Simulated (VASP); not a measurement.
## AlNi3: magnetic anisotropy

Wanted: the easy axis and the anisotropy energy. The start is a computed cell from the Materials Project.

Calculated with VASP 6.6.1; PBE, DFT+U (Ni d 3 eV), spin-polarised from a ferromagnetic start; plane waves and PAW (Ni, Al), in the first sound run; inputs show where later runs differ.

This is a report of a sequence of runs, with most program output left out.

## (1) Set-up

It takes space group Pm-3m (No. 221, cubic). The conventional cell has a = 3.523 Å, b = 3.523 Å, c = 3.523 Å, α = 90.00°, β = 90.00°, γ = 90.00°. Nearest to Ni lie 8 Ni at 2.49 Å and 4 Al at 2.49 Å. Al has 12 Ni at 2.49 Å nearest. Farther neighbours are not listed.

## (2) Collinear ground state

The anisotropy comes from spin-orbit coupling, which is added later on top of this collinear state; its density is saved here.

The input, INCAR:

```
SYSTEM = AlNi3
PREC = Accurate
ENCUT = 350
EDIFF = 1E-07
NELM = 150
ISMEAR = 0
SIGMA = 0.1
LREAL = .FALSE.
ALGO = Normal
GGA = PE
NBANDS = 28
ISPIN = 2
MAGMOM = 1 1 1 0
LDAU = .TRUE.
LDAUTYPE = 2
LDAUL = 2 -1
LDAUU = 3 0
LDAUJ = 0 0
LDAUPRINT = 1
LASPH = .TRUE.
LMAXMIX = 4
LORBIT = 11
LWAVE = .FALSE.
LCHARG = .TRUE.
KPAR = 2
AMIX = 0.2
BMIX = 1E-04
AMIX_MAG = 0.8
BMIX_MAG = 1E-04
```

The input, POSCAR:

```
AlNi3
1.0
    3.5230547267      0.0000000000      0.0000000000
    0.0000000000      3.5230547267      0.0000000000
    0.0000000000      0.0000000000      3.5230547267
Ni Al
3 1
Direct
    0.5000000000      0.5000000000      0.0000000000
    0.5000000000      0.0000000000      0.5000000000
    0.0000000000      0.5000000000      0.5000000000
    0.0000000000      0.0000000000      0.0000000000
```

The input, KPOINTS:

```
Automatic mesh
0
Gamma
6 6 6
0 0 0
```

Potentials, in the order of the species: Ni and Al (PBE family, release 64).

Command:

```bash
$ mpirun -np 2 vasp_std
```

Run time: 22 s. Hardware: 2 MPI ranks of Intel Xeon Platinum 8259CL at 2.50GHz (Skylake/Cascade Lake), shared host; peak memory 0.28 GiB; 38 s of CPU time.

The magnetic state follows from one typed start and may not be the lowest. The k-mesh is coarse for a metal. A U on the itinerant d states of such a compound is hard to justify; it moves the bands at the Fermi level.

This step gave:

```
electronic cycles                                 : 17
electrons                                         : 33
free energy (TOTEN)                               : -16.25 eV
energy at zero smearing                           : -16.24 eV
Fermi energy                                      : 9.637 eV
moment of the cell, from the last line of the log : 0.8452 μB
labelled metallic, from the levels on this mesh   : yes
```

Spin moment in the PAW sphere by atom:

```csv
atom,spin moment in the PAW sphere (μB)
Ni1,0.322
Ni2,0.322
Ni3,0.322
Al4,-0.019
```

Spin density in the ac plane at fractional y = 0.000, with atoms of Ni and Al within 0.2 Å of it.

Ten even steps from '0' (-0.01 e/Å³) to '9' (0.66 e/Å³), each cell a mean:
```
00000000000000
00000000000000
00000000000000
00000000000000
00000012100000
00000146310000
00000279620000
00000157410000
00000012100000
00000000000000
00000000000000
00000000000000
00000000000000
00000000000000
```
Columns run along a (3.5 Å), rows up along c (3.5 Å). Atoms in or near the plane, at fractional coordinates: Ni at (0.50, 0.50), Al at (0.00, 0.00).

Valence density in the ac plane at fractional y = 0.000, with atoms of Ni and Al within 0.2 Å of it. It is the smooth field of the valence electrons, not physical close to the nuclei.

Values in e/Å³, 14 rows by 14 columns, each cell a mean:
```
 0  0  0  0  0  0  0  0  0  0  0  0  0  0
 0  0  0  0  0  0  0  0  0  0  0  0  0  0
 0  0  0  0  0  0  0  0  0  0  0  0  0  0
 0  0  0  0  0  1  1  1  1  1  0  0  0  0
 0  0  0  0  1  2  3  4  3  1  1  0  0  0
 0  0  0  0  1  4  8  9  7  3  1  0  0  0
 0  0  0  0  2  5 10 13  9  4  1  0  0  0
 0  0  0  0  1  4  8 10  8  3  1  0  0  0
 0  0  0  0  1  2  4  5  4  2  1  0  0  0
 0  0  0  0  0  1  1  2  1  1  0  0  0  0
 0  0  0  0  0  0  0  0  0  0  0  0  0  0
 0  0  0  0  0  0  0  0  0  0  0  0  0  0
 0  0  0  0  0  0  0  0  0  0  0  0  0  0
 0  0  0  0  0  0  0  0  0  0  0  0  0  0
```
Columns run along a (3.5 Å), rows up along c (3.5 Å). Atoms in or near the plane, at fractional coordinates: Ni at (0.50, 0.50), Al at (0.00, 0.00).

## (3) Spin-orbit coupling, axis 0×0×1

This step: PBE, DFT+U (Ni d 3 eV), spin-orbit coupling, spin-polarised from a ferromagnetic start; plane waves and PAW (Ni, Al) (VASP 6.6.1).

SAXIS turns the moments; symmetry is off, so that every direction uses the same k-points.

The input, INCAR:

```
SYSTEM = AlNi3
PREC = Accurate
ENCUT = 350
EDIFF = 1E-07
NELM = 150
ISMEAR = 0
SIGMA = 0.1
LREAL = .FALSE.
ALGO = Normal
GGA = PE
LNONCOLLINEAR = .TRUE.
MAGMOM = 0 0 0.322 0 0 0.322 0 0 0.322 0 0 -0.019
NBANDS = 56
GGA_COMPAT = .FALSE.
LASPH = .TRUE.
LSORBIT = .TRUE.
LORBMOM = .TRUE.
ISYM = -1
LDAU = .TRUE.
LDAUTYPE = 2
LDAUL = 2 -1
LDAUU = 3 0
LDAUJ = 0 0
LDAUPRINT = 1
LMAXMIX = 4
LORBIT = 11
LWAVE = .FALSE.
LCHARG = .FALSE.
KPAR = 2
AMIX = 0.2
BMIX = 1E-04
AMIX_MAG = 0.8
BMIX_MAG = 1E-04
SAXIS = 0 0 1
ICHARG = 1
ISIF = 0
```

POSCAR is that of step 2.

KPOINTS is that of step 2.

Command:

```bash
$ mpirun -np 2 vasp_ncl
```

Wall time 9.4 min (2 MPI ranks); peak memory 1 GiB.

This step gave:

- electronic cycles: 29
- free energy (TOTEN): -16.27 eV
- energy at zero smearing: -16.27 eV
- Fermi energy: 9.642 eV
- moment of the cell, from the last line of the log: 0, 0, 0.8371 μB

Orbital moment by atom:

```csv
atom,x (μB),y (μB),z (μB),size
Ni1,0.0000,0.0000,0.0260,0.0260
Ni2,0.0000,0.0000,0.0300,0.0300
Ni3,0.0000,0.0000,0.0300,0.0300
Al4,0.0000,0.0000,0.0000,0.0000
```

On-site spin-orbit energy by atom:

```csv
atom,on-site spin-orbit energy (eV)
Ni1,-0.0166
Ni2,-0.0161
Ni3,-0.0161
Al4,-0.0002
```

Spin moments are printed in the frame of SAXIS, so no table in Cartesian axes is made from them.

Energy at zero smearing: -16.26564 eV.

## (4) Spin-orbit coupling, axis 1×0×0

INCAR: that of step 3 with these lines changed.

```diff
@@ -33,3 +33,3 @@
 BMIX_MAG = 1E-04
-SAXIS = 0 0 1
+SAXIS = 1 0 0
 ICHARG = 1
```

POSCAR is that of step 3.

KPOINTS is that of step 3.

Command:

```bash
$ mpirun -np 2 vasp_ncl
```

Run time: 9.6 min. Hardware: 2 MPI ranks; peak memory 1 GiB.

Numbers from this step:

```yaml
electronic_cycles: 32
```

Orbital moment by atom:

```csv
atom,x (μB),y (μB),z (μB),size
Ni1,0.0300,0.0000,0.0000,0.0300
Ni2,0.0300,0.0000,0.0000,0.0300
Ni3,0.0260,0.0000,0.0000,0.0260
Al4,0.0000,0.0000,0.0000,0.0000
```

On-site spin-orbit energy by atom:

```csv
atom,on-site spin-orbit energy (eV)
Ni1,-0.0161
Ni2,-0.0161
Ni3,-0.0166
Al4,-0.0002
```

Spin moments are printed in the frame of SAXIS, so no table in Cartesian axes is made from them.

Energy at zero smearing: -16.26564 eV.

## (5) Spin-orbit coupling, axis 1×1×0

INCAR: that of step 4 with these lines changed.

```diff
@@ -33,3 +33,3 @@
 BMIX_MAG = 1E-04
-SAXIS = 1 0 0
+SAXIS = 1 1 0
 ICHARG = 1
```

POSCAR is that of step 4.

KPOINTS is that of step 4.

Command:

```bash
$ mpirun -np 2 vasp_ncl
```

Run time: 11 min. Hardware: 2 MPI ranks; peak memory 0.99 GiB.

Orbital moment by atom:

```csv
atom,x (μB),y (μB),z (μB),size
Ni1,0.0210,0.0210,0.0000,0.0297
Ni2,0.0210,0.0190,0.0000,0.0283
Ni3,0.0190,0.0210,0.0000,0.0283
Al4,0.0000,0.0000,0.0000,0.0000
```

Spin moments are printed in the frame of SAXIS, so no table in Cartesian axes is made from them.

Energy at zero smearing: -16.26564 eV.

## (6) Summary

This step: magnetic anisotropy, PBE with spin-orbit coupling, DFT+U (Ni d 3 eV); plane waves and PAW (VASP 6.6.1).

Derived from the runs above.

This step gave:

- anisotropy energy: 9.10e-4 meV/magnetic atom
- anisotropy density: 0.01000 MJ/m³

Anisotropy, by row:

```csv
axis (Cartesian),energy above the easiest (meV/magnetic atom),orbital moment of the cell (μB),sum of on-site spin-orbit energies (eV)
0 0 1,0,0.086,-0.04906
1 0 0,0,0.086,-0.04906
1 1 0,9.00e-4,0.08627,-0.04906
```

## (7) What came out

| Quantity | Value |
| --- | --- |
| anisotropy energy | 9.1e-4 meV/magnetic atom |
| anisotropy density | 0.0100 MJ/m³ |

What this shows: The directions run span 0.001 meV a magnetic atom. By the crystal's symmetry (0 0 1) and (1 0 0) are equal, so their small difference is numerical noise. The other directions run lie 0.001 meV or more above them, which is not resolved either. In a metal this k mesh leaves noise of 0.1 meV or more, so only larger differences count. Spin moments are printed in the frame of SAXIS, whose z axis is the direction run. U on a cell of metallic elements alone is a test of sensitivity more than a model of the material.

[Lines on the potential files, build, host, timing and source positions are cut from VASP's logs without a mark.]

[Logs are printed without paths, hosts, clocks, repeated set-up lines and the standing remarks that a program may print on its own settings, such as how far it seeks lower states.]

[Hosts, paths, dates, database ids (printed as entryN), source tags and the programs' standing remarks are cut or masked in the printed files.]

[Runs that stopped without an error message from VASP are left out.]

[In band tables of VASP the shares of atoms and orbitals are scaled to a sum of 1 inside the atoms' spheres.]
